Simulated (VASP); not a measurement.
Method: PBE GGA, VASP's PBE PAW potentials (set 64) (plane waves; VASP).

VASP input:

KPOINTS:
```
Regular mesh
0
Gamma
3 7 7
```

### POSCAR
```
Mg2Si
1
    0.0000000000     9.7291290000     9.7291290000
    3.2430430000     0.0000000000     3.2430430000
    3.2430430000     3.2430430000     0.0000000000
Mg Si
6 3
Direct
  0.0833330000   0.2500000000   0.2500000000
  0.4166670000   0.2500000000   0.2500000000
  0.7500000000   0.2500000000   0.2500000000
  0.2500000000   0.7500000000   0.7500000000
  0.5833330000   0.7500000000   0.7500000000
  0.9166670000   0.7500000000   0.7500000000
  0.0000000000   0.0000000000   0.0000000000
  0.3333330000   0.0000000000   0.0000000000
  0.6666670000   0.0000000000   0.0000000000
```

**INCAR**
```
! general
SYSTEM  =  Mg2Si
PREC    =  Accurate
ENCUT   =  300
LREAL   =  .FALSE.
LASPH   =  .TRUE.

! electronic loop
EDIFF   =  1E-6
NELM    =  100
ALGO    =  Normal

! smearing
ISMEAR  =  -1
SIGMA   =  0.01

! functional
GGA     =  PE

! ions
ISIF    =  2

! output
LWAVE   =  .FALSE.
LCHARG  =  .FALSE.
```

POTCAR, in this order: Mg Si (PBE.64 set). Program: vasp_std.

The run wrote:

**OSZICAR**
```
       N       E                     dE             d eps       ncg     rms          rms(c)
DAV:   1     0.254185494715E+02    0.25419E+02   -0.57858E+03  1496   0.680E+02
DAV:   2    -0.260021693393E+02   -0.51421E+02   -0.50370E+02  1980   0.102E+02
DAV:   3    -0.282603635899E+02   -0.22582E+01   -0.22482E+01  1976   0.220E+01
DAV:   4    -0.282852644152E+02   -0.24901E-01   -0.24889E-01  2057   0.276E+00
DAV:   5    -0.282856449595E+02   -0.38054E-03   -0.38050E-03  2046   0.322E-01    0.599E+00
DAV:   6    -0.268116615297E+02    0.14740E+01   -0.33275E+00  1568   0.652E+00    0.335E+00
DAV:   7    -0.266244722548E+02    0.18719E+00   -0.11679E+00  1909   0.406E+00    0.146E+00
DAV:   8    -0.266235403725E+02    0.93188E-03   -0.58032E-02  1792   0.119E+00    0.355E-01
DAV:   9    -0.266233492461E+02    0.19113E-03   -0.90522E-04  2092   0.183E-01    0.303E-01
DAV:  10    -0.266233843487E+02   -0.35103E-04   -0.70112E-04  1922   0.105E-01    0.482E-02
DAV:  11    -0.266234765322E+02   -0.92184E-04   -0.29644E-04  1831   0.807E-02    0.105E-01
DAV:  12    -0.266234655432E+02    0.10989E-04   -0.32916E-05  1863   0.230E-02    0.346E-02
DAV:  13    -0.266234630972E+02    0.24461E-05   -0.19136E-05  1837   0.178E-02    0.286E-02
DAV:  14    -0.266234631051E+02   -0.79211E-08   -0.71079E-07  1053   0.444E-03
   1 F= -.26623463E+02 E0= -.26623463E+02  d E =-.183706E-09
```

**OUTCAR**
```
------------------------ aborting loop because EDIFF is reached ----------------------------------------
  FORCE on cell =-STRESS in cart. coord.  units (eV):
  Direction    XX          YY          ZZ          XY          YZ          ZX
  --------------------------------------------------------------------------------------
  Total       -3.6787209     -3.6787209     -3.6787209      0.0156808     -0.0156808      0.0156808
  in kB      -28.8003690    -28.8003690    -28.8003690      0.1227637     -0.1227637      0.1227637
  external PRESSURE =     -28.8003690 kB  Pullay stress =       0.0000000 kB
  volume of cell :      204.65
      direct lattice vectors                 reciprocal lattice vectors
     0.000000000  9.729129000  9.729129000    -0.051392062  0.051392062  0.051392062
     3.243043000  0.000000000  3.243043000     0.154176186 -0.154176186  0.154176186
     3.243043000  3.243043000  0.000000000     0.154176186  0.154176186 -0.154176186
  FREE ENERGIE OF THE ION-ELECTRON SYSTEM (eV)
  ---------------------------------------------------
  free  energy   TOTEN  =       -26.6234631051 eV

  energy  without entropy=      -26.6234631049  energy(sigma->0) =      -26.62346310
```
(Selected blocks of OUTCAR.)

The structure comes from a computed database's Mg2Si entry; how it stands against other phases isn't given here. The cell was not relaxed at this level. The run is one of a series of settings (KPOINTS 3×7×7 Γ-centred mesh against the base run), some of them coarse on purpose.
